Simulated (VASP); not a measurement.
# SbPd3 (Pm-3m) in VASP: further runs

The runs below take SbPd3 through relaxation of cell and atoms, single point, with PBEsol.

All numbers are computed with VASP 6.6.1; they aren't measurements. Logs are shortened: lines on timing, memory, paths and dates and some standing lists are left out, and cuts for length are marked.

## (1) The cell of the first run

It takes space group Pm-3m (No. 221, cubic). Conventional cell: a = 4.030 Å, b = 4.030 Å, c = 4.030 Å, α = 90.00°, β = 90.00°, γ = 90.00°. Within 3.8 Å of Sb (site symmetry m-3m) lie 12 Pd at 2.85 Å. Pd (site symmetry 4/mmm) has 4 Sb at 2.85 Å and 8 Pd at 2.85 Å within 3.8 Å.

## (2) Relaxation of cell and atoms, PBEsol, target pressure 5 GPa, at which the enthalpy is minimised

INCAR reads:

```
ALGO = Normal
EDIFF = 1E-7
EDIFFG = -0.01
ENCUT = 500
GGA = PS
GGA_COMPAT = F
IBRION = 2
ISIF = 3
ISMEAR = -1
LASPH = T
LCHARG = F
LREAL = F
LWAVE = F
NELM = 120
NELMIN = 4
NSW = 80
PREC = Accurate
PSTRESS = 50.0
SIGMA = 0.1
```

KPOINTS reads:

```
k-points
0
Gamma
  6 6 6
```

POSCAR reads:

```
SbPd3
1.0
    4.0300000000      0.0000000000      0.0000000000
    0.0000000000      4.0300000000      0.0000000000
    0.0000000000      0.0000000000      4.0300000000
Sb Pd
1 3
Direct
    0.0000000000      0.0000000000      0.0000000000
    0.0000000000      0.5000000000      0.5000000000
    0.5000000000      0.0000000000      0.5000000000
    0.5000000000      0.5000000000      0.0000000000
```

Potentials or basis: VASP PAW PBE potentials, release 64 (Sb, Pd).

Launch:

```console
> cat potpaw_PBE.64/Sb/POTCAR potpaw_PBE.64/Pd/POTCAR > POTCAR
> mpirun -np 1 vasp_std > vasp.out
```

OUTCAR:

```text
EDIFF = 1E-7
   EDIFFG = -0.01
   ENCUT = 500
   GGA = PS
   IBRION = 2
   ISIF = 3
   ISMEAR = -1
   LASPH = T
   LREAL = F
   NELM = 120
   NELMIN = 4
   NSW = 80
   PREC = Accurate
   PSTRESS = 50.0

 ion  position               nearest neighbor table
   1  0.000  0.000  0.000-   2 2.85   3 2.85   4 2.85   2 2.85   3 2.85   2 2.85   4 2.85   2 2.85
                             3 2.85   4 2.85   3 2.85   4 2.85
   2  0.000  0.500  0.500-   1 2.85   3 2.85   4 2.85   1 2.85   4 2.85   1 2.85   3 2.85   1 2.85
                             3 2.85   4 2.85   4 2.85   3 2.85
   3  0.500  0.000  0.500-   1 2.85   2 2.85   4 2.85   1 2.85   4 2.85   2 2.85   4 2.85   4 2.85
                             1 2.85   2 2.85   1 2.85   2 2.85
   4  0.500  0.500  0.000-   1 2.85   2 2.85   3 2.85   2 2.85   3 2.85   1 2.85   3 2.85   3 2.85
                             1 2.85   2 2.85   2 2.85   1 2.85

  LATTYP: Found a simple cubic cell.
 ALAT       =     4.0300000000

  Lattice vectors:

 A1 = (   4.0300000000,   0.0000000000,   0.0000000000)
 A2 = (   0.0000000000,   4.0300000000,   0.0000000000)
 A3 = (   0.0000000000,   0.0000000000,   4.0300000000)

Analysis of symmetry for initial positions (statically):
=====================================================================
 Subroutine PRICEL returns:
 Original cell was already a primitive cell.

 Routine SETGRP: Setting up the symmetry group for a
 simple cubic supercell.

 Subroutine GETGRP returns: Found 48 space group operations
 (whereof 48 operations were pure point group operations)
 out of a pool of 48 trial point group operations.

The static configuration has the point symmetry O_h .

Analysis of symmetry for dynamics (positions and initial velocities):
=====================================================================
 Subroutine PRICEL returns:
 Original cell was already a primitive cell.

 Routine SETGRP: Setting up the symmetry group for a
 simple cubic supercell.

 Subroutine GETGRP returns: Found 48 space group operations
 (whereof 48 operations were pure point group operations)
 out of a pool of 48 trial point group operations.

The dynamic configuration has the point symmetry O_h .

 Subroutine INISYM returns: Found 48 space group operations
 (whereof 48 operations are pure point group operations),
 and found     1 'primitive' translations

----------------------------------------------------------------------------------------

                                     Primitive cell

  volume of cell :      65.4508

  direct lattice vectors                    reciprocal lattice vectors
     4.030000000  0.000000000  0.000000000     0.248138958  0.000000000  0.000000000
     0.000000000  4.030000000  0.000000000     0.000000000  0.248138958  0.000000000
     0.000000000  0.000000000  4.030000000     0.000000000  0.000000000  0.248138958

  length of vectors
     4.030000000  4.030000000  4.030000000     0.248138958  0.248138958  0.248138958

  position of ions in fractional coordinates (direct lattice)
     0.000000000  0.000000000  0.000000000
     0.000000000  0.500000000  0.500000000
     0.500000000  0.000000000  0.500000000
     0.500000000  0.500000000  0.000000000

  ion indices of the primitive-cell ions
   primitive index   ion index
                 1           1
                 2           2
                 3           3
                 4           4

----------------------------------------------------------------------------------------

 KPOINTS: k-points

Automatic generation of k-mesh.
 Grid dimensions read from file:
 generate k-points for:    6    6    6

 Generating k-lattice:

  Cartesian coordinates                     Fractional coordinates (reciprocal lattice)
     0.041356493  0.000000000  0.000000000     0.166666667  0.000000000  0.000000000
     0.000000000  0.041356493  0.000000000     0.000000000  0.166666667  0.000000000
     0.000000000  0.000000000  0.041356493     0.000000000  0.000000000  0.166666667

  Length of vectors
     0.041356493  0.041356493  0.041356493

  Shift w.r.t. Gamma in fractional coordinates (k-lattice)
     0.000000000  0.000000000  0.000000000

 Subroutine IBZKPT returns following result:
 ===========================================

 Found     20 irreducible k-points:

 Following reciprocal coordinates:
            Coordinates               Weight
  0.000000  0.000000  0.000000      1.000000
  0.166667  0.000000  0.000000      6.000000
  0.333333  0.000000  0.000000      6.000000
  0.500000  0.000000  0.000000      3.000000
  0.166667  0.166667  0.000000     12.000000
  0.333333  0.166667  0.000000     24.000000
[... 12 lines left out ...]
  0.500000  0.500000  0.333333      6.000000
  0.500000  0.500000  0.500000      1.000000
   k-points           NKPTS =     20   k-points in BZ     NKDIM =     20   number of bands    NBANDS=     21
   number of dos      NEDOS =    301   number of ions     NIONS =      4
   total plane-waves  NPLWV =  27000
   dimension x,y,z NGX =    30 NGY =   30 NGZ =   30
   dimension x,y,z NGXF=    60 NGYF=   60 NGZF=   60
   ions per type =               1   3
   NGX,Y,Z   is equivalent  to a cutoff of  12.38, 12.38, 12.38 a.u.
   NGXF,Y,Z  is equivalent  to a cutoff of  24.75, 24.75, 24.75 a.u.
 SYSTEM =  unknown system
   PREC   = accura    normal or accurate (medium, high low for compatibility)
   ISTART =      0    job   : 0-new  1-cont  2-samecut
   ICHARG =      2    charge: 1-file 2-atom 10-const
   ISPIN  =      1    spin polarized calculation?
   LNONCOLLINEAR =      F non collinear calculations
   LSORBIT =      F    spin-orbit coupling
   LASPH  =      T    aspherical Exc in radial PAW
   ENCUT  =  500.0 eV  36.75 Ry    6.06 a.u.   7.35  7.35  7.35*2*pi/ulx,y,z
   NELM   =    120;   NELMIN=  4; NELMDL= -5     # of ELM steps
   EDIFF  = 0.1E-06   stopping-criterion for ELM
   LREAL  =      F    real-space projection
   EDIFFG = -.1E-01   stopping-criterion for IOM
   NSW    =     80    number of steps for IOM
   IBRION =      2    ionic relax: 0-MD 1-quasi-New 2-CG
   NFREE  =      1    steps in history (QN), initial steepest desc. (CG)
   ISIF   =      3    stress and relaxation
   ISYM   =      2    0-nonsym 1-usesym 2-fastsym
   POTIM  = 0.5000    time-step for ionic-motion
   TEBEG  =    0.0;   TEEND  =   0.0 temperature during run
   PSTRESS=   50.0 pullay stress
   NELECT =      35.0000    total number of electrons
   NUPDOWN=      -1.0000    fix difference up-down
   EMIN   =  10.00;   EMAX   =-10.00  energy-range for DOS
   EFERMI =   0.00;   METHOD = LEGACY
   ISMEAR =    -1;   SIGMA  =   0.10  broadening in eV -4-tet -1-fermi 0-gaus
   EFERMI_NEDOS =   21; number of points for ismear=-14 and -15
   IALGO  =     38    algorithm
   IMIX   =      4    mixing-type and parameters
     AMIX     =   0.40;   BMIX     =  1.00
     AMIX_MAG =   1.60;   BMIX_MAG =  1.00
  volume/ion in A,a.u.               =      16.36       110.42
  Fermi-wavevector in a.u.,A,eV,Ry     =   1.328799  2.511065 24.023882  1.765705
  Thomas-Fermi vector in A             =   2.458009
   LORBIT       =      0    0 simple, 1 ext, 2 COOP (PROOUT), +10 PAW based schemes
   GGA     = PS    functional components
   LHFCALC =     F    Hartree Fock is set to
   AEXX    =    0.0000 exact exchange contribution
   IVDW    =     0    specifies the selected vdW correction
   LEPSILON=     F    determine dielectric tensor
   LRPA    =     F    only Hartree local field effects (RPA)
 conjugate gradient relaxation of ions
 non-spin polarized calculation
  energy-cutoff  :      500.00
  volume of cell :       65.45
 maximum number of plane-waves:      1675
 NGX is ok and might be reduce to    30
   NGX = 15   NGY = 15   NGZ = 15

--------------------------------------- Ionic step        1  -------------------------------------------

 number of electron      34.9999975 magnetization

 Free energy of the ion-electron system (eV)
  ---------------------------------------------------
  ext. energy  EPLUGINS =         0.00000000
  ---------------------------------------------------
  free energy    TOTEN  =       -24.02781621 eV

  energy without entropy =      -23.93863552  energy(sigma->0) =      -23.98322587

------------------------ aborting loop because EDIFF is reached ----------------------------------------

  FORCE on cell =-STRESS in cart. coord.  units (eV):
  Direction    XX          YY          ZZ          XY          YZ          ZX
  --------------------------------------------------------------------------------------
  -------------------------------------------------------------------------------------
  Total       -1.9170039     -1.9170039     -1.9170039      0.0000000     -0.0000000     -0.0000000
  in kB      -46.9265301    -46.9265301    -46.9265301      0.0000000     -0.0000000     -0.0000000
  external PRESSURE =     -96.9265301 kB  Pullay stress =      50.0000000 kB

 VOLUME and BASIS-vectors are now :
 -----------------------------------------------------------------------------
  energy-cutoff  :      500.00
  volume of cell :       65.45
      direct lattice vectors                 reciprocal lattice vectors
     4.030000000  0.000000000  0.000000000     0.248138958  0.000000000  0.000000000
     0.000000000  4.030000000  0.000000000     0.000000000  0.248138958  0.000000000
     0.000000000  0.000000000  4.030000000     0.000000000  0.000000000  0.248138958
[... 90 lines left out ...]
  FREE ENERGIE OF THE ION-ELECTRON SYSTEM (eV)
  ---------------------------------------------------
  free  energy   TOTEN  =       -24.0334490314 eV

  energy  without entropy=      -23.9488587975  energy(sigma->0) =      -23.99115391

  enthalpy is  TOTEN    =       -22.0999713284 eV   P V=        1.9334777029

--------------------------------------- Ionic step        4  -------------------------------------------

 number of electron      35.0000001 magnetization

 Free energy of the ion-electron system (eV)
  ---------------------------------------------------
  ext. energy  EPLUGINS =         0.00000000
  ---------------------------------------------------
  free energy    TOTEN  =       -24.03132433 eV

  energy without entropy =      -23.94683713  energy(sigma->0) =      -23.98908073

 E-fermi :  11.6892     XC(G=0): -13.0500

 val. band max:       11.6789916155   @ k =   0.3333   0.3333   0.1667
 cond. band min:      11.6897934915   @ k =   0.5000   0.5000   0.5000
 fundamental gap:      0.0108018760
 Fermi energy:        11.6891769709

 k-point     1 :       0.0000    0.0000    0.0000
  band No.  band energies     occupation
      1      -0.8944      2.00000
      2       5.6153      2.00000
      3       6.3900      2.00000
      4       6.3900      2.00000
      5       6.5650      2.00000
      6       6.5650      2.00000
[... 13 lines left out ...]
     20      13.6280      0.00000
     21      18.2904      0.00000
[... 476 lines left out ...]
 POSITION                                       TOTAL-FORCE (eV/Angst)
 -----------------------------------------------------------------------------------
      0.00000      0.00000      0.00000        -0.000000      0.000000      0.000000
      0.00000      1.97772      1.97772         0.000000     -0.000000      0.000000
      1.97772     -0.00000      1.97772         0.000000     -0.000000      0.000000
      1.97772      1.97772     -0.00000        -0.000000      0.000000      0.000000
 -----------------------------------------------------------------------------------
    total drift:                                0.000000      0.000000     -0.000000

  FREE ENERGIE OF THE ION-ELECTRON SYSTEM (eV)
  ---------------------------------------------------
  free  energy   TOTEN  =       -24.0313243319 eV

  energy  without entropy=      -23.9468371301  energy(sigma->0) =      -23.98908073

  enthalpy is  TOTEN    =       -22.1000418682 eV   P V=        1.9312824637

 reached required accuracy - stopping structural energy minimisation
```

Wall time 1.9 min (1 thread of Intel Xeon (Emerald Rapids), shared host); peak memory 0.18 GiB.

What came out:

- Free energy: -24.0313 eV
- Relaxed volume: 15.47 Å³/atom
- Relaxed cell: a = 3.955 Å, b = 3.955 Å, c = 3.955 Å, α = 90.00°, β = 90.00°, γ = 90.00°
- Space group after relaxing (to 0.1 Å): Pm-3m (No. 221)
- Energy change on relaxing (the run minimises the enthalpy): -0.9 meV/atom
- Ionic steps: 4
- Pressure after relaxing: 5.0 GPa
- Band gap on the k mesh: zero (an odd number of electrons rules out a gap without spin polarisation)

The path:
```csv
step,energy change (eV),largest force (eV/Å),pressure (GPa),volume (Å³)
1,0.0000,0.0000,-4.69,65.45
2,0.5122,0.0000,27.91,56.51
3,-0.0056,0.0000,4.73,61.96
4,-0.0035,0.0000,4.96,61.89
```

Final structure:
```cif
data_structure
_symmetry_space_group_name_H-M 'P 1'
_symmetry_Int_Tables_number 1
_cell_length_a 3.9554
_cell_length_b 3.9554
_cell_length_c 3.9554
_cell_angle_alpha 90.000
_cell_angle_beta 90.000
_cell_angle_gamma 90.000
_cell_volume 61.89
loop_
_atom_site_label
_atom_site_type_symbol
_atom_site_fract_x
_atom_site_fract_y
_atom_site_fract_z
_atom_site_occupancy
Sb1 Sb 0.00000 0.00000 0.00000 1
Pd1 Pd 0.00000 0.50000 0.50000 1
Pd2 Pd 0.50000 0.00000 0.50000 1
Pd3 Pd 0.50000 0.50000 0.00000 1
```

Caveat: the cell is relaxed towards a set pressure, so the run minimises the enthalpy, not the energy; the PAW data sets were made with another functional, which shifts forces and pressure a little; spin-orbit coupling is left out, which moves the levels of the heavy elements.

(Continued in part 2 of 2.)

The gap in the log of VASP goes by the Fermi energy; the results here count the filled bands.